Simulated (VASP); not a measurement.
Level of theory: PBE GGA, VASP's PBE PAW potentials (set 64) (plane waves; VASP).

Input for VASP

### KPOINTS
```
Automatic mesh
0
Gamma
3 3 3
0 0 0
```

**POSCAR**
```
Mg
1
    6.4208014372   -11.1211561304     0.0000000000
    6.4208014372    11.1211561304     0.0000000000
    0.0000000000     0.0000000000    10.2270939696
Mg
64
Direct
  0.0833332500   0.1666667500   0.1250000000
  0.0833332500   0.1666667500   0.6250000000
  0.0833332500   0.4166667500   0.1250000000
  0.0833332500   0.4166667500   0.6250000000
  0.0833332500   0.6666667500   0.1250000000
  0.0833332500   0.6666667500   0.6250000000
  0.0833332500   0.9166667500   0.1250000000
  0.0833332500   0.9166667500   0.6250000000
  0.3333332500   0.1666667500   0.1250000000
  0.3333332500   0.1666667500   0.6250000000
  0.3333332500   0.4166667500   0.1250000000
  0.3333332500   0.4166667500   0.6250000000
  0.3333332500   0.6666667500   0.1250000000
  0.3333332500   0.6666667500   0.6250000000
  0.3333332500   0.9166667500   0.1250000000
  0.3333332500   0.9166667500   0.6250000000
  0.5833332500   0.1666667500   0.1250000000
  0.5833332500   0.1666667500   0.6250000000
  0.5833332500   0.4166667500   0.1250000000
  0.5833332500   0.4166667500   0.6250000000
  0.5833332500   0.6666667500   0.1250000000
  0.5833332500   0.6666667500   0.6250000000
  0.5833332500   0.9166667500   0.1250000000
  0.5833332500   0.9166667500   0.6250000000
  0.8333332500   0.1666667500   0.1250000000
  0.8333332500   0.1666667500   0.6250000000
  0.8333332500   0.4166667500   0.1250000000
  0.8333332500   0.4166667500   0.6250000000
  0.8333332500   0.6666667500   0.1250000000
  0.8333332500   0.6666667500   0.6250000000
  0.8333332500   0.9166667500   0.1250000000
  0.8333332500   0.9166667500   0.6250000000
  0.1666667500   0.0833332500   0.3750000000
  0.1666667500   0.0833332500   0.8750000000
  0.1666667500   0.3333332500   0.3750000000
  0.1666667500   0.3333332500   0.8750000000
  0.1666667500   0.5833332500   0.3750000000
  0.1666667500   0.5833332500   0.8750000000
  0.1666667500   0.8333332500   0.3750000000
  0.1666667500   0.8333332500   0.8750000000
  0.4166667500   0.0833332500   0.3750000000
  0.4166667500   0.0833332500   0.8750000000
  0.4166667500   0.3333332500   0.3750000000
  0.4166667500   0.3333332500   0.8750000000
  0.4166667500   0.5833332500   0.3750000000
  0.4166667500   0.5833332500   0.8750000000
  0.4166667500   0.8333332500   0.3750000000
  0.4166667500   0.8333332500   0.8750000000
  0.6666667500   0.0833332500   0.3750000000
  0.6666667500   0.0833332500   0.8750000000
  0.6666667500   0.3333332500   0.3750000000
  0.6666667500   0.3333332500   0.8750000000
  0.6666667500   0.5833332500   0.3750000000
  0.6666667500   0.5833332500   0.8750000000
  0.6666667500   0.8333332500   0.3750000000
  0.6666667500   0.8333332500   0.8750000000
  0.9166667500   0.0833332500   0.3750000000
  0.9166667500   0.0833332500   0.8750000000
  0.9166667500   0.3333332500   0.3750000000
  0.9166667500   0.3333332500   0.8750000000
  0.9166667500   0.5833332500   0.3750000000
  0.9166667500   0.5833332500   0.8750000000
  0.9166667500   0.8333332500   0.3750000000
  0.9166667500   0.8333332500   0.8750000000
```

### QPOINTS
```
k-points along high-symmetry lines
8
Line-mode
Cartesian
  0.000000   0.000000   0.000000 ! GAMMA
  0.155744   0.089919   0.000000 ! M

  0.155744   0.089919   0.000000 ! M
  0.103829   0.179837   0.000000 ! K

  0.103829   0.179837   0.000000 ! K
  0.000000   0.000000   0.000000 ! GAMMA

  0.000000   0.000000   0.000000 ! GAMMA
  0.000000   0.000000   0.097779 ! A

  0.000000   0.000000   0.097779 ! A
  0.155744   0.089919   0.097779 ! L

  0.155744   0.089919   0.097779 ! L
  0.103829   0.179837   0.097779 ! H

  0.103829   0.179837   0.097779 ! H
  0.000000   0.000000   0.097779 ! A

  0.155744   0.089919   0.097779 ! L
  0.155744   0.089919   0.000000 ! M

  0.103829   0.179837   0.097779 ! H
  0.103829   0.179837   0.000000 ! K
```

### INCAR
```
ALGO  =  Normal
EDIFF  =  1E-7
ENCUT  =  400
GGA  =  PE
IBRION  =  6
ISIF  =  2
ISMEAR  =  1
LASPH  =  .True.
LCHARG  =  .False.
LPHON_DISPERSION  =  .True.
LREAL  =  .False.
LWAVE  =  .False.
NELM  =  100
NFREE  =  2
NSW  =  1
POTIM  =  0.015
PREC  =  Accurate
SIGMA  =  0.1
SYSTEM  =  Mg
```

POTCAR, in this order: Mg (PBE.64 set). Program: vasp_std.

Output

File OSZICAR:
```
       N       E                     dE             d eps       ncg     rms          rms(c)
DAV:   1     0.110054396047E+03    0.11005E+03   -0.31816E+04  1164   0.787E+02
DAV:   2    -0.847396205526E+02   -0.19479E+03   -0.17982E+03  1355   0.939E+01
DAV:   3    -0.966357230516E+02   -0.11896E+02   -0.11257E+02  1432   0.180E+01
DAV:   4    -0.969185825746E+02   -0.28286E+00   -0.28017E+00  1384   0.291E+00
DAV:   5    -0.969234883917E+02   -0.49058E-02   -0.48964E-02  1431   0.397E-01    0.543E+00
DAV:   6    -0.967321094715E+02    0.19138E+00   -0.18492E-02  1359   0.532E-01    0.348E+00
DAV:   7    -0.964958232280E+02    0.23629E+00   -0.67005E-02  1295   0.903E-01    0.178E-01
DAV:   8    -0.964959758883E+02   -0.15266E-03   -0.46321E-04  1463   0.559E-02    0.446E-02
DAV:   9    -0.964958906910E+02    0.85197E-04   -0.47896E-05  1342   0.183E-02    0.307E-03
DAV:  10    -0.964958853316E+02    0.53594E-05   -0.49600E-07  1407   0.197E-03    0.850E-04
DAV:  11    -0.964958848567E+02    0.47493E-06   -0.21567E-08   880   0.398E-04    0.798E-05
DAV:  12    -0.964958847383E+02    0.11837E-06   -0.17235E-09   840   0.101E-04    0.432E-05
DAV:  13    -0.964958847760E+02   -0.37681E-07   -0.37956E-10   823   0.467E-05
   1 F= -.96495885E+02 E0= -.96487440E+02  d E =-.253356E-01
 Found     2 degrees of freedom:
       N       E                     dE             d eps       ncg     rms          rms(c)
DAV:   1    -0.964955749947E+02    0.30974E-03   -0.93314E-03  2092   0.241E-01    0.165E-02
DAV:   2    -0.964955815864E+02   -0.65917E-05   -0.26225E-04  2264   0.374E-02    0.901E-03
DAV:   3    -0.964955811114E+02    0.47506E-06   -0.11355E-05  2328   0.747E-03    0.424E-03
DAV:   4    -0.964955816103E+02   -0.49898E-06   -0.14826E-06  2288   0.282E-03    0.160E-03
DAV:   5    -0.964955817040E+02   -0.93687E-07   -0.87173E-08  1376   0.791E-04
   2 F= -.96495582E+02 E0= -.96487137E+02  d E =-.253327E-01
       N       E                     dE             d eps       ncg     rms          rms(c)
DAV:   1    -0.964955711955E+02    0.10415E-04   -0.29478E-02  1972   0.406E-01    0.330E-02
DAV:   2    -0.964955811064E+02   -0.99108E-05   -0.89548E-04  2264   0.684E-02    0.180E-02
DAV:   3    -0.964955793214E+02    0.17850E-05   -0.46105E-05  2304   0.147E-02    0.844E-03
DAV:   4    -0.964955813350E+02   -0.20136E-05   -0.58584E-06  2328   0.563E-03    0.323E-03
DAV:   5    -0.964955817141E+02   -0.37913E-06   -0.36469E-07  2144   0.158E-03    0.664E-04
DAV:   6    -0.964955817029E+02    0.11236E-07   -0.56670E-08  1320   0.485E-04
   3 F= -.96495582E+02 E0= -.96487137E+02  d E =-.253327E-01
       N       E                     dE             d eps       ncg     rms          rms(c)
DAV:   1    -0.964955477888E+02    0.33925E-04   -0.18788E-02  1372   0.333E-01    0.221E-02
DAV:   2    -0.964955670881E+02   -0.19299E-04   -0.51093E-04  1628   0.532E-02    0.127E-02
DAV:   3    -0.964955607670E+02    0.63211E-05   -0.20019E-05  1595   0.103E-02    0.608E-03
DAV:   4    -0.964955571138E+02    0.36532E-05   -0.60522E-06  1636   0.512E-03    0.191E-03
DAV:   5    -0.964955553612E+02    0.17527E-05   -0.20819E-06  1628   0.301E-03    0.602E-04
DAV:   6    -0.964955546565E+02    0.70461E-06   -0.67632E-07  1684   0.179E-03    0.348E-04
DAV:   7    -0.964955541573E+02    0.49926E-06   -0.44941E-07  1420   0.147E-03    0.127E-04
DAV:   8    -0.964955540119E+02    0.14540E-06   -0.18180E-07  1132   0.102E-03    0.871E-05
DAV:   9    -0.964955539302E+02    0.81681E-07   -0.85984E-08   972   0.744E-04
   4 F= -.96495554E+02 E0= -.96487111E+02  d E =-.253300E-01
       N       E                     dE             d eps       ncg     rms          rms(c)
DAV:   1    -0.964955608621E+02   -0.68502E-05   -0.33144E-02  1358   0.426E-01    0.352E-02
DAV:   2    -0.964955557122E+02    0.51499E-05   -0.98791E-04  1596   0.694E-02    0.187E-02
DAV:   3    -0.964955516518E+02    0.40604E-05   -0.51919E-05  1604   0.150E-02    0.879E-03
DAV:   4    -0.964955535159E+02   -0.18642E-05   -0.67342E-06  1636   0.574E-03    0.343E-03
DAV:   5    -0.964955539282E+02   -0.41227E-06   -0.45602E-07  1516   0.171E-03    0.872E-04
DAV:   6    -0.964955539164E+02    0.11824E-07   -0.72366E-08   964   0.532E-04
   5 F= -.96495554E+02 E0= -.96487111E+02  d E =-.253300E-01
```

File OUTCAR:
```
------------------------ aborting loop because EDIFF is reached ----------------------------------------
  FORCE on cell =-STRESS in cart. coord.  units (eV):
  Direction    XX          YY          ZZ          XY          YZ          ZX
  --------------------------------------------------------------------------------------
  Total        0.5522836      0.5522837      1.8277789      0.0000000     -0.0000000      0.0000000
  in kB        0.6058307      0.6058309      2.0049928      0.0000000     -0.0000000      0.0000000
  external PRESSURE =       1.0722181 kB  Pullay stress =       0.0000000 kB
  volume of cell :     1460.57
      direct lattice vectors                 reciprocal lattice vectors
     6.420801437-11.121156130  0.000000000     0.077871899 -0.044959354  0.000000000
     6.420801437 11.121156130  0.000000000     0.077871899  0.044959354  0.000000000
     0.000000000  0.000000000 10.227093970     0.000000000  0.000000000  0.097779487
 POSITION                                       TOTAL-FORCE (eV/Angst)
 -----------------------------------------------------------------------------------
      1.60520      0.92676      1.26339        -0.000000     -0.000000      0.044159
      1.60520      0.92676      6.39193        -0.000000     -0.000000     -0.002135
      3.21040      3.70705      1.27839        -0.000013     -0.000024     -0.000169
      3.21040      3.70705      6.39193         0.000002      0.000001      0.000461
      4.81560      6.48734      1.27839         0.000001     -0.000001      0.000188
      4.81560      6.48734      6.39193         0.000001     -0.000000      0.000179
      6.42080      9.26763      1.27839         0.000014      0.000023     -0.000169
      6.42080      9.26763      6.39193        -0.000000     -0.000002      0.000461
      3.21040     -1.85352      1.27839        -0.000014      0.000023     -0.000169
      3.21040     -1.85352      6.39193         0.000000     -0.000002      0.000461
      4.81560      0.92676      1.27839        -0.000027      0.000000     -0.000169
      4.81560      0.92676      6.39193         0.000002      0.000001      0.000461
      6.42080      3.70705      1.27839        -0.000002     -0.000001      0.000101
      6.42080      3.70705      6.39193         0.000000      0.000000     -0.000020
      8.02600      6.48734      1.27839        -0.000000      0.000002      0.000101
      8.02600      6.48734      6.39193        -0.000000     -0.000000     -0.000020
      4.81560     -4.63381      1.27839        -0.000001     -0.000001      0.000188
      4.81560     -4.63381      6.39193        -0.000001     -0.000000      0.000179
      6.42080     -1.85352      1.27839        -0.000003      0.000002      0.000101
      6.42080     -1.85352      6.39193         0.000000     -0.000000     -0.000020
      8.02600      0.92676      1.27839        -0.000000      0.000001      0.000188
      8.02600      0.92676      6.39193        -0.000000      0.000001      0.000179
      9.63120      3.70705      1.27839         0.000002     -0.000001      0.000101
      9.63120      3.70705      6.39193        -0.000000      0.000000     -0.000020
      6.42080     -7.41410      1.27839         0.000013     -0.000024     -0.000169
      6.42080     -7.41410      6.39193        -0.000002      0.000001      0.000461
      8.02600     -4.63381      1.27839        -0.000000     -0.000003      0.000101
      8.02600     -4.63381      6.39193        -0.000000      0.000000     -0.000020
      9.63120     -1.85352      1.27839         0.000003      0.000002      0.000101
      9.63120     -1.85352      6.39193        -0.000000     -0.000000     -0.000020
     11.23640      0.92676      1.27839         0.000027      0.000000     -0.000169
     11.23640      0.92676      6.39193        -0.000002      0.000001      0.000461
      1.60520     -0.92676      3.83516        -0.000000      0.005541     -0.007020
      1.60520     -0.92676      8.94871        -0.000000     -0.005800     -0.007312
      3.21040      1.85352      3.83516        -0.004799     -0.002771     -0.007020
      3.21040      1.85352      8.94871         0.005023      0.002900     -0.007312
      4.81560      4.63381      3.83516         0.000091     -0.000012     -0.000209
      4.81560      4.63381      8.94871        -0.000089      0.000013     -0.000210
      6.42080      7.41410      3.83516         0.000056     -0.000073     -0.000209
      6.42080      7.41410      8.94871        -0.000055      0.000070     -0.000210
      3.21040     -3.70705      3.83516        -0.000056     -0.000073     -0.000209
      3.21040     -3.70705      8.94871         0.000055      0.000070     -0.000210
      4.81560     -0.92676      3.83516         0.000142     -0.000082      0.000201
      4.81560     -0.92676      8.94871        -0.000149      0.000086      0.000204
      6.42080      1.85352      3.83516         0.000035      0.000085     -0.000209
      6.42080      1.85352      8.94871        -0.000033     -0.000083     -0.000210
      8.02600      4.63381      3.83516        -0.000000     -0.000000      0.000004
      8.02600      4.63381      8.94871        -0.000000     -0.000000      0.000001
      4.81560     -6.48734      3.83516        -0.000091     -0.000012     -0.000209
      4.81560     -6.48734      8.94871         0.000089      0.000013     -0.000210
      6.42080     -3.70705      3.83516         0.000027      0.000016     -0.000181
      6.42080     -3.70705      8.94871        -0.000027     -0.000015     -0.000180
      8.02600     -0.92676      3.83516        -0.000000     -0.000031     -0.000181
      8.02600     -0.92676      8.94871        -0.000000      0.000031     -0.000180
      9.63120      1.85352      3.83516        -0.000035      0.000085     -0.000209
      9.63120      1.85352      8.94871         0.000033     -0.000083     -0.000210
      6.42080     -9.26763      3.83516         0.004799     -0.002771     -0.007020
      6.42080     -9.26763      8.94871        -0.005023      0.002900     -0.007312
      8.02600     -6.48734      3.83516        -0.000000      0.000164      0.000201
      8.02600     -6.48734      8.94871        -0.000000     -0.000173      0.000204
      9.63120     -3.70705      3.83516        -0.000027      0.000016     -0.000181
      9.63120     -3.70705      8.94871         0.000027     -0.000015     -0.000180
     11.23640     -0.92676      3.83516        -0.000142     -0.000082      0.000201
     11.23640     -0.92676      8.94871         0.000149      0.000086      0.000204
 -----------------------------------------------------------------------------------
    total drift:                               -0.000000     -0.000109     -0.000013
  FREE ENERGIE OF THE ION-ELECTRON SYSTEM (eV)
  ---------------------------------------------------
  free  energy   TOTEN  =       -96.4955539164 eV

  energy  without entropy=      -96.4702239126  energy(sigma->0) =      -96.48711058
```
(Selected blocks of OUTCAR.)

The cell is a supercell, built from Mg (hcp).
